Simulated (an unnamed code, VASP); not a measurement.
# Cross-check of ZrCu55 (Zr in Cu(100), 2x2) between VASP and the unnamed code, part 2 of 2

Aim: how closely do two programs agree when they are given the same cell, functional and k mesh? Of the first pair: The structure shown is the start of the unnamed-code relaxation below; VASP solves that cell, so the two are compared at the walk's first step.

VASP 6.6.1 and the unnamed code.

So far: Set-up; the unnamed code: relaxation, PBE.

**3. VASP: single point, PBE, start cell, pair 1**

Level of this step: PBE; plane waves and PAW (Cu, Zr_sv) (VASP).

The same cell, functional, mesh and smearing now go to VASP, with its own data sets.

Lines of VASP's logs that name or quote its potential files are left out.

Contents of INCAR:

```
SYSTEM = ZrCu55
PREC = Accurate
ENCUT = 520
EDIFF = 1E-06
NELM = 120
ISMEAR = -1
SIGMA = 0.1
LREAL = Auto
ALGO = Normal
GGA = PE
NBANDS = 360
LASPH = .TRUE.
LORBIT = 11
LWAVE = .FALSE.
LCHARG = .FALSE.
ISIF = 2
GGA_COMPAT = .FALSE.
KPAR = 4
```

Contents of POSCAR:

```
ZrCu55
1.0
    5.1123254594      0.0000000000      0.0000000000
    0.0000000000      5.1123254594      0.0000000000
    0.0000000000      0.0000000000     25.3047200000
Cu Zr
55 1
Direct
    0.9999999022      0.9999999022      0.0357142857
    0.9999999022      0.4999999551      0.0357142857
    0.4999999551      0.9999999022      0.0357142857
    0.4999999551      0.4999999551      0.0357142857
    0.2499999286      0.2499999286      0.1071428571
    0.2499999286      0.7499999286      0.1071428571
    0.7499999286      0.2499999286      0.1071428571
    0.7499999286      0.7499999286      0.1071428571
    0.9999999022      0.9999999022      0.1785714286
    0.9999999022      0.4999999551      0.1785714286
    0.4999999551      0.9999999022      0.1785714286
    0.4999999551      0.4999999551      0.1785714286
    0.2499999286      0.2499999286      0.2500000000
    0.2499999286      0.7499999286      0.2500000000
    0.7499999286      0.2499999286      0.2500000000
    0.7499999286      0.7499999286      0.2500000000
    0.9999999022      0.9999999022      0.3214285714
    0.9999999022      0.4999999551      0.3214285714
    0.4999999551      0.9999999022      0.3214285714
    0.4999999551      0.4999999551      0.3214285714
    0.2499999286      0.2499999286      0.3928571429
    0.2499999286      0.7499999286      0.3928571429
    0.7499999286      0.2499999286      0.3928571429
    0.7499999286      0.7499999286      0.3928571429
    0.9999999022      0.9999999022      0.4642857143
    0.9999999022      0.4999999551      0.4642857143
    0.4999999551      0.9999999022      0.4642857143
    0.4999999551      0.4999999551      0.4642857143
    0.2499999286      0.7499999286      0.5357142857
    0.7499999286      0.2499999286      0.5357142857
    0.7499999286      0.7499999286      0.5357142857
    0.9999999022      0.9999999022      0.6071428571
    0.9999999022      0.4999999551      0.6071428571
    0.4999999551      0.9999999022      0.6071428571
    0.4999999551      0.4999999551      0.6071428571
    0.2499999286      0.2499999286      0.6785714286
    0.2499999286      0.7499999286      0.6785714286
    0.7499999286      0.2499999286      0.6785714286
    0.7499999286      0.7499999286      0.6785714286
    0.9999999022      0.9999999022      0.7500000000
    0.9999999022      0.4999999551      0.7500000000
    0.4999999551      0.9999999022      0.7500000000
    0.4999999551      0.4999999551      0.7500000000
    0.2499999286      0.2499999286      0.8214285714
    0.2499999286      0.7499999286      0.8214285714
    0.7499999286      0.2499999286      0.8214285714
    0.7499999286      0.7499999286      0.8214285714
    0.9999999022      0.9999999022      0.8928571429
    0.9999999022      0.4999999551      0.8928571429
    0.4999999551      0.9999999022      0.8928571429
    0.4999999551      0.4999999551      0.8928571429
    0.2499999286      0.2499999286      0.9642857143
    0.2499999286      0.7499999286      0.9642857143
    0.7499999286      0.2499999286      0.9642857143
    0.7499999286      0.7499999286      0.9642857143
    0.2499999286      0.2499999286      0.5357142857
```

Contents of KPOINTS:

```
Automatic mesh
0
Gamma
4 4 1
0 0 0
```

The projector-augmented-wave data sets are Cu and Zr_sv (PBE family, release 64).

The run is started by

```sh
$ mpirun -np 8 vasp_std
```

Numbers of over 12 decimals in the logs are rounded to 6 here.

Log:

```text
[banner, memory and clock lines left out]
running    8 mpi-ranks, on    1 nodes
[...]
|                                                                             |
|           W    W    AA    RRRRR   N    N  II  N    N   GGGG   !!!           |
|           W    W   A  A   R    R  NN   N  II  NN   N  G    G  !!!           |
|           W    W  A    A  R    R  N N  N  II  N N  N  G       !!!           |
|           W WW W  AAAAAA  RRRRR   N  N N  II  N  N N  G  GGG   !            |
|           WW  WW  A    A  R   R   N   NN  II  N   NN  G    G                |
|           W    W  A    A  R    R  N    N  II  N    N   GGGG   !!!           |
|                                                                             |
|     For optimal performance we recommend to set                             |
|       NCORE = 2 up to number-of-cores-per-socket                            |
|     NCORE specifies how many cores store one orbital (NPAR=cpu/NCORE).      |
|     This setting can greatly improve the performance of VASP for DFT.       |
|     The default, NCORE=1 might be grossly inefficient on modern             |
|     multi-core architectures or massively parallel machines. Do your        |
|     Unfortunately you need to use the default for GW and RPA                |
|     calculations (for HF NCORE is supported but not extensively tested      |
|     yet).                                                                   |
|                                                                             |

 LDA part: xc-table for (Slater+PW92), standard interpolation
 POSCAR, INCAR and KPOINTS ok, starting setup
[...]
entering main loop
       N       E                     dE             d eps       ncg     rms          rms(c)
DAV:   1     0.759353755965E+04    0.75935E+04   -0.23768E+05  4320   0.306E+03
DAV:   2     0.142340185136E+04   -0.61701E+04   -0.59813E+04  4400   0.734E+02
DAV:   3    -0.826834120254E+02   -0.15061E+04   -0.14270E+04  4320   0.336E+02
DAV:   4    -0.254565349705E+03   -0.17188E+03   -0.15590E+03  4984   0.141E+02
[...]
DAV:  25    -0.212169051522E+03    0.23334E-05   -0.38089E-05  5280   0.335E-02    0.953E-03
DAV:  26    -0.212169052758E+03   -0.12358E-05   -0.18598E-05  4328   0.280E-02    0.943E-03
DAV:  27    -0.212169051799E+03    0.95916E-06   -0.13244E-06  2416   0.145E-02
   1 F= -.21216905E+03 E0= -.21181161E+03  d E =-.714884E+00
```

Parts of OUTCAR (step 3):

```text
  Total       23.8897501     23.8897501     18.5725644      0.0000000      0.0000000      0.0000000
  in kB       57.8740221     57.8740221     44.9928944      0.0000000      0.0000000      0.0000000
  external PRESSURE =      53.5803128 kB  Pullay stress =       0.0000000 kB

 POSITION                                       TOTAL-FORCE (eV/Angst)
 -----------------------------------------------------------------------------------
      5.11232      5.11232      0.90374        -0.008552     -0.008552     -0.000000
      5.11232      2.55616      0.90374        -0.008552      0.008552     -0.000000
      2.55616      5.11232      0.90374         0.008552     -0.008552     -0.000000
      2.55616      2.55616      0.90374         0.008552      0.008552     -0.000000
      1.27808      1.27808      2.71122         0.000000      0.000000     -0.025360
      1.27808      3.83424      2.71122         0.000000      0.000000      0.010273
      3.83424      1.27808      2.71122         0.000000      0.000000      0.010273
      3.83424      3.83424      2.71122         0.000000      0.000000     -0.001370
      5.11232      5.11232      4.51870        -0.006499     -0.006499     -0.002172
      5.11232      2.55616      4.51870        -0.006499      0.006499     -0.002172
      2.55616      5.11232      4.51870         0.006499     -0.006499     -0.002172
      2.55616      2.55616      4.51870         0.006499      0.006499     -0.002172
      1.27808      1.27808      6.32618         0.000000      0.000000     -0.012552
      1.27808      3.83424      6.32618         0.000000      0.000000      0.044566
[...]
-----------------------------------------------------------------------------------
    total drift:                               -0.000001     -0.000001     -0.000058

  FREE ENERGIE OF THE ION-ELECTRON SYSTEM (eV)
  ---------------------------------------------------
  free  energy   TOTEN  =      -212.1690517989 eV

  energy  without entropy=     -211.4541675874  energy(sigma->0) =     -211.81160969

[... 1 further part left out ...]
```

The run ends at a pressure of 5.36 GPa, with forces up to 0.91 eV/Å.

**4. Differences**

Known differences besides the potentials themselves: the data sets hold 1057 valence electrons in the unnamed code (on its PAW soft_1 files) and 617 in VASP; the cutoff is 420 eV in the unnamed code and 520 eV in VASP (PREC = Accurate, projectors in real space). Total energies have different zeros and are not compared.

Forces on 10 of the 56 atoms, those with the largest forces and the largest differences (eV/Å; atoms numbered as in POSCAR):

| atom | unnamed code x, y, z | VASP x, y, z |
| --- | --- | --- |
| Cu24 | 0.000, 0.000, -0.308 | 0.000, 0.000, -0.301 |
| Cu25 | -0.466, -0.466, -0.626 | -0.468, -0.468, -0.629 |
| Cu26 | -0.466, 0.466, -0.626 | -0.468, 0.468, -0.629 |
| Cu27 | 0.466, -0.466, -0.626 | 0.468, -0.468, -0.629 |
| Cu28 | 0.466, 0.466, -0.626 | 0.468, 0.468, -0.629 |
| Cu32 | -0.466, -0.466, 0.626 | -0.468, -0.468, 0.629 |
| Cu33 | -0.466, 0.466, 0.626 | -0.468, 0.468, 0.629 |
| Cu34 | 0.466, -0.466, 0.626 | 0.468, -0.468, 0.629 |
| Cu35 | 0.466, 0.466, 0.626 | 0.468, 0.468, 0.629 |
| Cu39 | 0.000, 0.000, 0.308 | 0.000, 0.000, 0.301 |

The forces differ by 1.3 meV/Å r.m.s., which is 0.7 % of the r.m.s. force of 0.202 eV/Å (both taken over all components).

**5. The unnamed code: relaxation, PBE**

This run makes the geometry at which the two programs are then compared.

The structure compared here is the end of the unnamed-code relaxation.

This is the run of step 2 again, met here at its other cell.

**6. VASP: single point, PBE, relaxed atoms in a fixed cell, pair 2**

The same cell, functional, mesh and smearing now go to VASP, with its own data sets.

INCAR is that of step 3.

Contents of POSCAR:

```
ZrCu55
1.0
    5.1123254594      0.0000000000      0.0000000000
    0.0000000000      5.1123254594      0.0000000000
    0.0000000000      0.0000000000     25.3047200000
Cu Zr
55 1
Direct
    0.0000000000      0.0000000000      0.0357142857
    0.0000000000      0.5000000000      0.0357142857
    0.5000000000      0.0000000000      0.0357142857
    0.5000000000      0.5000000000      0.0357142857
    0.2500000000      0.2500000000      0.1071428571
    0.2500000000      0.7500000000      0.1071428571
    0.7500000000      0.2500000000      0.1071428571
    0.7500000000      0.7500000000      0.1071428571
    0.0000000000      0.0000000000      0.1785714286
    0.0000000000      0.5000000000      0.1785714286
    0.5000000000      0.0000000000      0.1785714286
    0.5000000000      0.5000000000      0.1785714286
    0.2500000000      0.2500000000      0.2500000000
    0.2500000000      0.7500000000      0.2500000000
    0.7500000000      0.2500000000      0.2500000000
    0.7500000000      0.7500000000      0.2500000000
    0.0013362517      0.0013362517      0.3196921891
    0.0013362517      0.4986637483      0.3196921891
    0.4986637483      0.0013362517      0.3196921891
    0.4986637483      0.4986637483      0.3196921891
    0.2500000000      0.2500000000      0.3911862736
    0.2500000000      0.7500000000      0.3896817480
    0.7500000000      0.2500000000      0.3896817480
    0.7500000000      0.7500000000      0.3872011576
    0.9928359786      0.9928359786      0.4597138279
    0.9928359786      0.5071640214      0.4597138279
    0.5071640214      0.9928359786      0.4597138279
    0.5071640214      0.5071640214      0.4597138279
    0.2500000000      0.7500000000      0.5348683392
    0.7500000000      0.2500000000      0.5348683392
    0.7500000000      0.7500000000      0.5348882451
    0.9930096048      0.9930096048      0.6100169680
    0.9930096048      0.5069903952      0.6100169680
    0.5069903952      0.9930096048      0.6100169680
    0.5069903952      0.5069903952      0.6100169680
    0.2500000000      0.2500000000      0.6787712321
    0.2500000000      0.7500000000      0.6800686858
    0.7500000000      0.2500000000      0.6800686858
    0.7500000000      0.7500000000      0.6823227566
    0.0000000000      0.0000000000      0.7500000000
    0.0000000000      0.5000000000      0.7500000000
    0.5000000000      0.0000000000      0.7500000000
    0.5000000000      0.5000000000      0.7500000000
    0.2500000000      0.2500000000      0.8214285714
    0.2500000000      0.7500000000      0.8214285714
    0.7500000000      0.2500000000      0.8214285714
    0.7500000000      0.7500000000      0.8214285714
    0.0000000000      0.0000000000      0.8928571429
    0.0000000000      0.5000000000      0.8928571429
    0.5000000000      0.0000000000      0.8928571429
    0.5000000000      0.5000000000      0.8928571429
    0.2500000000      0.2500000000      0.9642857143
    0.2500000000      0.7500000000      0.9642857143
    0.7500000000      0.2500000000      0.9642857143
    0.7500000000      0.7500000000      0.9642857143
    0.2500000000      0.2500000000      0.5348319419
```

KPOINTS is that of step 3.

The run is started by

```sh
$ mpirun -np 8 vasp_std
```

Log:

```text
[banner, memory and clock lines left out]
running    8 mpi-ranks, on    1 nodes
[...]
[... a notice as in an earlier step ...]

 LDA part: xc-table for (Slater+PW92), standard interpolation
 POSCAR, INCAR and KPOINTS ok, starting setup
[...]
entering main loop
       N       E                     dE             d eps       ncg     rms          rms(c)
DAV:   1     0.758754236932E+04    0.75875E+04   -0.23778E+05  4320   0.306E+03
DAV:   2     0.141772887465E+04   -0.61698E+04   -0.59813E+04  4400   0.734E+02
DAV:   3    -0.849524485971E+02   -0.15027E+04   -0.14225E+04  4320   0.335E+02
DAV:   4    -0.254745815275E+03   -0.16979E+03   -0.15417E+03  4904   0.140E+02
[...]
DAV:  26    -0.212570778609E+03   -0.31584E-05   -0.63903E-05  5112   0.494E-02    0.895E-03
DAV:  27    -0.212570780371E+03   -0.17621E-05   -0.21135E-05  4456   0.404E-02    0.582E-03
DAV:  28    -0.212570780443E+03   -0.71581E-07   -0.26450E-06  2808   0.136E-02
   1 F= -.21257078E+03 E0= -.21221065E+03  d E =-.720271E+00
```

From OUTCAR (step 6):

```text
  Total       23.5942177     23.5942177     16.3125450      0.0000000     -0.0000000      0.0000000
  in kB       57.1580811     57.1580811     39.5178929      0.0000000     -0.0000000      0.0000000
  external PRESSURE =      51.2780184 kB  Pullay stress =       0.0000000 kB

 POSITION                                       TOTAL-FORCE (eV/Angst)
 -----------------------------------------------------------------------------------
      0.00000      0.00000      0.90374        -0.007103     -0.007103      0.000833
      0.00000      2.55616      0.90374        -0.007103      0.007103      0.000833
      2.55616      0.00000      0.90374         0.007103     -0.007103      0.000833
      2.55616      2.55616      0.90374         0.007103      0.007103      0.000833
      1.27808      1.27808      2.71122         0.000000      0.000000     -0.029884
      1.27808      3.83424      2.71122         0.000000      0.000000      0.007503
      3.83424      1.27808      2.71122         0.000000      0.000000      0.007503
      3.83424      3.83424      2.71122         0.000000      0.000000     -0.005484
      0.00000      0.00000      4.51870        -0.007130     -0.007130     -0.008772
      0.00000      2.55616      4.51870        -0.007130      0.007130     -0.008772
      2.55616      0.00000      4.51870         0.007130     -0.007130     -0.008772
      2.55616      2.55616      4.51870         0.007130      0.007130     -0.008772
      1.27808      1.27808      6.32618         0.000000      0.000000     -0.234743
      1.27808      3.83424      6.32618         0.000000      0.000000     -0.130036
[...]
-----------------------------------------------------------------------------------
    total drift:                               -0.000000      0.000000     -0.001740

  FREE ENERGIE OF THE ION-ELECTRON SYSTEM (eV)
  ---------------------------------------------------
  free  energy   TOTEN  =      -212.5707804427 eV

  energy  without entropy=     -211.8505098335  energy(sigma->0) =     -212.21064514

[... 1 part as in an earlier step ...]
```

The run ends at a pressure of 5.13 GPa, with forces up to 0.23 eV/Å.

**7. Comparison**

What differs besides the data sets and the points named for the pairs above, as far as they apply: the data sets hold 1057 valence electrons in the unnamed code (on its PAW soft_1 files) and 617 in VASP. Total energies have different zeros and are not compared.

Forces on 10 of the 56 atoms, those with the largest forces and the largest differences (eV/Å; atoms numbered as in POSCAR):

```
atom        unnamed x, y, z           VASP x, y, z
Cu13   0.000, 0.000, -0.235   0.000, 0.000, -0.235
Cu14   0.000, 0.000, -0.130   0.000, 0.000, -0.130
Cu16   0.000, 0.000, -0.186   0.000, 0.000, -0.186
Cu18   0.005, -0.005, 0.000   0.005, -0.005, 0.001
Cu24   0.000, 0.000, -0.013   0.000, 0.000, -0.007
Cu39    0.000, 0.000, 0.004   0.000, 0.000, -0.002
Cu40    0.075, 0.075, 0.179    0.075, 0.075, 0.179
Cu41   0.075, -0.075, 0.179   0.075, -0.075, 0.179
Cu42   -0.075, 0.075, 0.179   -0.075, 0.075, 0.179
Cu43  -0.075, -0.075, 0.179  -0.075, -0.075, 0.179
```

The forces differ by 0.8 meV/Å r.m.s., which is 2.0 % of the r.m.s. force of 0.043 eV/Å (both taken over all components).

**8. What came out**

- r.m.s. force difference (single point, PBE, start cell, pair 1): 0.66 % of the r.m.s. force
- r.m.s. force difference (single point, PBE, relaxed atoms in a fixed cell, pair 2): 0.85 meV/Å

**Reading.** The r.m.s. force difference is 0.66 % of the r.m.s. force (single point, PBE, start cell, pair 1), within the 3 % picked in this series as the mark of a large difference. The data sets hold unlike numbers of valence electrons (1057 in the unnamed code and 617 in VASP), so part of the differences may come from the potentials. How closely two codes agree says nothing of how well the functional describes the real material.

[Lines on the potential files, build, host, timing and source positions are cut from VASP's logs without a mark.]

[Logs are printed without paths, hosts, clocks, repeated set-up lines and the standing remarks that a program may print on its own settings, such as how far it seeks lower states.]

[Hosts, paths, dates, database ids (printed as entryN), source tags and the programs' standing remarks are cut or masked in the printed files.]

[VASP runs that did not converge can be left out without a line of their own.]
